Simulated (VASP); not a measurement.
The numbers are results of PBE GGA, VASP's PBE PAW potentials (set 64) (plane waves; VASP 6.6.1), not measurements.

Gaps are without spin-orbit coupling.

| Property | Result |
|---|---|
| volume per atom | 10.15 Å³/atom |
| band gap (over mesh and band path) | 3.73 eV |
| smallest direct gap (over mesh and band path) | 4.57 eV |

Problem. Which relaxed crystal gives these values?
A. BeTe, F-43m (216)
B. ZrS2, P-3m1 (164)
C. MgH2, P4_2/mnm (136)
D. C, Fd-3m (227)

Solution. C, MgH2, P4_2/mnm (136)
